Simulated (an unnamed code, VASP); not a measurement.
# SnSe2: VASP beside the unnamed code, part 3 of 3

Wanted: the spread between two codes on one cell, functional and k mesh. The cell is taken from a series of runs on this material, whose earlier steps may have relaxed, scaled, displaced or heated it; both programs get it as it stands.

VASP 6.6.1 and the unnamed code.

So far: Set-up; the unnamed code: zone-centre phonons, PBE, pair 1; VASP: zone-centre phonons, PBE, pair 1; Comparison.

## Step 5: VASP: zone-centre phonons, PBE, pair 2

Level of this step: PBE; plane waves and PAW (Sn_d, Se) (VASP).

Second derivatives magnify differences that forces hide, and they need a tight electronic threshold.

INCAR

```
SYSTEM = SnSe2
PREC = Accurate
ENCUT = 500
EDIFF = 1E-08
NELM = 120
ISMEAR = 0
SIGMA = 0.01
LREAL = .FALSE.
ALGO = Normal
GGA = PE
NBANDS = 19
LORBIT = 11
LWAVE = .FALSE.
LCHARG = .FALSE.
ISIF = 2
IBRION = 8
LASPH = .TRUE.
GGA_COMPAT = .FALSE.
EFERMI = MIDGAP
NELMDL = -8
KPAR = 2
```

POSCAR

```
SnSe2
1.0
    3.8296446981      0.0000000000      0.0000000000
   -1.9148223490      3.3165695961      0.0000000000
    0.0000000000      0.0000000000     29.9272000000
Sn Se
1 2
Direct
    0.0000000000      0.0000000000      0.3341441899
    0.3333333333      0.6666666667      0.3878498704
    0.6666666667      0.3333333333      0.2804385094
```

KPOINTS

```
Automatic mesh
0
Gamma
9 9 1
0 0 0
```

PAW data sets: Sn_d and Se (PBE family, release 64).

Command:

```bash
> mpirun -np 2 vasp_std
```

Numbers of over 12 decimals in the logs are rounded to 6 here.

The program printed:

```text
[... set-up lines as in an earlier step ...]
 entering main loop
       N       E                     dE             d eps       ncg     rms          rms(c)
DAV:   1     0.175688338590E+03    0.17569E+03   -0.10156E+04   544   0.987E+02
DAV:   2     0.985518189675E+01   -0.16583E+03   -0.16186E+03   611   0.214E+02
DAV:   3    -0.113846026212E+02   -0.21240E+02   -0.21166E+02   557   0.885E+01
DAV:   4    -0.121195815483E+02   -0.73498E+00   -0.73379E+00   623   0.196E+01
[...]
DAV:  25    -0.118566999596E+02   -0.24197E-06   -0.87141E-10   494   0.153E-04    0.110E-04
DAV:  26    -0.118567000210E+02   -0.61330E-07    0.13692E-09   513   0.933E-05    0.131E-05
DAV:  27    -0.118567000298E+02   -0.88676E-08    0.17600E-09   452   0.365E-05
   1 F= -.11856700E+02 E0= -.11856700E+02  d E =0.000000E+00
 Linear response reoptimize wavefunctions to high precision
DAV:   1    -0.118567000373E+02   -0.74524E-08    0.17422E-09   437   0.348E-05
DAV:   2    -0.118567000372E+02    0.76398E-10    0.17943E-09   433   0.119E-05
[...]
RMM:  10    -0.790779319387E-01    0.94366E-07   -0.40645E-08  3424   0.654E-05    0.723E-06
RMM:  11    -0.790779750763E-01   -0.43138E-07   -0.43551E-08  3318   0.265E-05    0.233E-06
RMM:  12    -0.790779757237E-01   -0.64739E-09   -0.14615E-08  3452   0.111E-05    0.103E-06
 first order change of Fermi-energy  -0.19372E-04
 force on displaced ion       2 direction 1 :  -2.861  -0.000  -0.000
 Linear response progress:
  Degree of freedom:   4/  4
       N       E                     dE             d eps       ncg     rms          rms(c)
RMM:   1    -0.115557062582E+00   -0.11556E+00    0.66618E-02  1025   0.149E+00
RMM:   2    -0.113817742863E+00    0.17393E-02   -0.23256E-03   827   0.244E-01    0.944E-02
RMM:   3    -0.113600416521E+00    0.21733E-03   -0.28738E-04   888   0.910E-02    0.432E-02
RMM:   4    -0.113544840201E+00    0.55576E-04   -0.57976E-05   901   0.421E-02    0.234E-02
[...]
RMM:  16    -0.113537917762E+00   -0.13982E-07    0.13062E-07   913   0.379E-05    0.532E-06
RMM:  17    -0.113537933639E+00   -0.15878E-07   -0.73666E-09   930   0.261E-05    0.327E-06
RMM:  18    -0.113537928278E+00    0.53616E-08    0.15305E-08   954   0.129E-05    0.161E-06
 first order change of Fermi-energy   0.30921E+00
 force on displaced ion       2 direction 3 :  -0.000   0.000  -8.719
 Linear response finished
```

Parts of OUTCAR (step 5):

```text
  Total        0.6432482      0.6432482      0.0352881      0.0000000     -0.0000000      0.0000000
  in kB        2.7112869      2.7112869      0.1487391      0.0000000     -0.0000000      0.0000000
  external PRESSURE =       1.8571043 kB  Pullay stress =       0.0000000 kB

 POSITION                                       TOTAL-FORCE (eV/Angst)
 -----------------------------------------------------------------------------------
      0.00000      0.00000     10.00000         0.000000      0.000000     -0.000000
     -0.00000      2.21105     11.60726        -0.000000     -0.000000      0.014664
      1.91482      1.10552      8.39274         0.000000      0.000000     -0.014664
 -----------------------------------------------------------------------------------
    total drift:                               -0.000000     -0.000000      0.000072

[... 2 further parts left out ...]
```

## Step 6: unnamed code: zone-centre phonons, PBE, pair 2

The same cell, functional and mesh now go to the unnamed code, which takes its cutoff from its data sets.

The cell is taken from a series of runs on this material, whose earlier steps may have relaxed, scaled, displaced or heated it; both programs get it as it stands.

input.yaml

```yaml
crystal:
  lattice:
    - [3.8296446981, 0.0, 0.0]
    - [-1.914822349, 3.3165695961, 0.0]
    - [0.0, 0.0, 29.9272]
  atoms:
    - { symbol: Sn, position: [0.0, 0.0, 0.3341441899] }
    - { symbol: Se, position: [0.3333333333, 0.6666666667, 0.3878498704] }
    - { symbol: Se, position: [0.6666666667, 0.3333333333, 0.2804385094] }
  periodic: [true, true, false]
kpoints:
  mp_grid: { grid: [9, 9, 1] }
hamiltonian:
  xc: pbe
  pseudopotentials: { kind: paw, paw: { folder: soft_1 } }
scf:
  occupations: { method: fixed }
output:
  eigenvalues: true
phonons:
  method: dfpt
```

Command:

```bash
> dft run input.yaml --threads 4 --pin off --max-ram 16384MiB --backend cpu --events-out ev --progress --plain --runs-dir out
```

The program printed:

```text
[...]
Crystal: 3 atoms, lattice volume = 380.114 Å³
Basis set: ecut = 420 eV, 7397 PW (Γ), exchange–correlation on 54×54×432 points (8 copies of the dense FFT grid, shifted against one another)
Bands: 28, of which v1, the nominal top of the filled ones, is band 23 counted from 1 (22 counted from 0)
Symmetry: 12 space group operations
[...]
k-point 24: bands = [... 19 lower, -9.1063, -8.0595, -7.2057, -6.4593, -4.0031, -1.2883, -0.5487, -0.0069, ... 1 higher]
  ° read free of the cell's end (the report's vacuum.weakly_bound_levels)
[...]
ASR residual: 1.251e-4 → 0.000e0 eV/Å²; symmetrization residual: 6.293e-5 eV/Å²
[...]
ASR residual per site (eV/Å²): 1.25e-4 3.79e-5 6.05e-5
  Γ frequencies (cm⁻¹): 0.00 0.00 0.00 105.24 105.24 140.94 140.94 179.98 252.72
[...]
[key lines of the parts left out:]
SCF converged after 10 iterations
Free energy (F): -16963.476504 eV
Fermi energy:    -5.954064 eV
```

It took 52 s on 4 threads of Arm Neoverse V2, shared host; peak memory 1.4 GiB.

## Step 7: Comparison

What differs besides the data sets and the points named for the pairs above, as far as they apply: the data sets hold 46 valence electrons in the unnamed code (on its PAW soft_1 files) and 26 in VASP. Total energies have different zeros and are not compared.

Both answers:

```tsv
quantity	unnamed code	VASP	difference
optical mode 1 to 2 (cm⁻¹)	105.2	105.5	-0.23 %
optical mode 3 to 4 (cm⁻¹)	140.9	141.5	-0.43 %
optical mode 5 (cm⁻¹)	180.0	180.3	-0.16 %
optical mode 6 (cm⁻¹)	252.7	253.4	-0.25 %
```

Modes are paired by rising frequency, not by their patterns, so a pair may set unlike modes beside each other; they are those without the splitting of longitudinal modes. Where the cell holds vacuum, a pressure given here is an average over it and none of the material.

## Step 8: Summary of results

| Item | Value |
| --- | --- |
| r.m.s. difference of the optical zone-centre modes, each program's sorted by frequency (zone-centre phonons, PBE, pair 1) | 0.37 cm⁻¹ |
| r.m.s. difference of the optical zone-centre modes, each program's sorted by frequency (zone-centre phonons, PBE, pair 2) | 0.47 cm⁻¹ |

The r.m.s. difference of the optical zone-centre modes, each program's sorted by frequency is 0.37 cm⁻¹ (zone-centre phonons, PBE, pair 1). The data sets hold unlike numbers of valence electrons (46 in the unnamed code and 26 in VASP), so part of the differences may come from the potentials. How closely two codes agree says nothing of how well the functional describes the real material.

[Lines on the potential files, build, host, timing and source positions are cut from VASP's logs without a mark.]

[Logs are printed without paths, hosts, clocks, repeated set-up lines and the standing remarks that a program may print on its own settings, such as how far it seeks lower states.]

[Hosts, paths, dates, database ids (printed as entryN), source tags and the programs' standing remarks are cut or masked in the printed files.]

[VASP runs that did not converge can be left out without a line of their own.]
